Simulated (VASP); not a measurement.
Level of theory: PBE GGA, VASP's PBE PAW potentials (set 64) (plane waves; VASP).

A VASP calculation is set up with these files.

File POSCAR:
```
PbI2
1
    2.2800000000    -3.9490760000     0.0000000000
    2.2800000000     3.9490760000     0.0000000000
    0.0000000000     0.0000000000     6.9800000000
Pb I
1 2
Direct
  0.0000000000   0.0000000000   0.0000000000
  0.3333330000   0.6666670000   0.2680000000
  0.6666670000   0.3333330000   0.7320000000
```

File KPOINTS:
```
Automatic mesh
0
Gamma
6 6 4
0 0 0
```

### INCAR
```
SYSTEM  =  PbI2
PREC  =  Accurate; ENCUT  =  400; LREAL  =  .FALSE.
LASPH  =  .TRUE.
EDIFF  =  1E-6; NELM  =  100; ALGO  =  Damped
LMAXMIX  =  4
ISMEAR  =  0; SIGMA  =  0.05
GGA  =  PE
ISIF  =  2
LWAVE  =  .FALSE.; LCHARG  =  .FALSE.
```

POTCAR, in this order: Pb_d I (PBE.64 set). Program: vasp_std.

Q: Predict the energy per atom (σ→0), pressure.

A: 
* **energy per atom (σ→0)**: -2.853 eV/atom
* **pressure**: 1.46 GPa

File OSZICAR:
```
...
DMP:  17    -0.855913838511E+01   -0.12297E-03   -0.59343E-04   432   0.101E-03   0.124E-03
DMP:  18    -0.855917359345E+01   -0.35208E-04   -0.20167E-04   432   0.406E-04   0.257E-04
DMP:  19    -0.855918629281E+01   -0.12699E-04   -0.10170E-04   432   0.207E-04   0.124E-04
DMP:  20    -0.855919352993E+01   -0.72371E-05   -0.54762E-05   432   0.976E-05   0.103E-04
DMP:  21    -0.855919758925E+01   -0.40593E-05   -0.27206E-05   432   0.432E-05   0.650E-05
DMP:  22    -0.855919960249E+01   -0.20132E-05   -0.12022E-05   432   0.173E-05   0.333E-05
DMP:  23    -0.855920049526E+01   -0.89278E-06   -0.48481E-06   432   0.659E-06   0.145E-05
   1 F= -.85592005E+01 E0= -.85592005E+01  d E =-.330340E-17
```

The compound is PbI2 in the 1T layered structure. The cell was not relaxed at this level. The run is one of a series of settings (ALGO = Damped against the base run), some of them coarse on purpose.
